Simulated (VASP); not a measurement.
VASP, PAW. Band gap of InN (wurtzite) (no spin-orbit coupling).

```json
[
 {"level": "LDA (own cell)", "band gap (eV)": "0 (metallic)"},
 {"level": "SCAN (own cell)", "band gap (eV)": "0.03"}
]
```

### Question
Estimate the band gap from PBEsol (own cell), PBE (own cell), r2SCAN (own cell).

### Answer

The PBEsol (own cell) is 0 (metallic) eV. The PBE (own cell) is 0 (metallic) eV. The r2SCAN (own cell) comes out as 0.08 eV.

Only levels that ran to the end are used. Left out are those held back, those with too coarse a band path, GW runs whose mesh misses a band edge, hybrids' fits of cells that aren't cubic and levels without matching references; a question may draw on a part of the rest.

The compound is InN in the wurtzite structure.
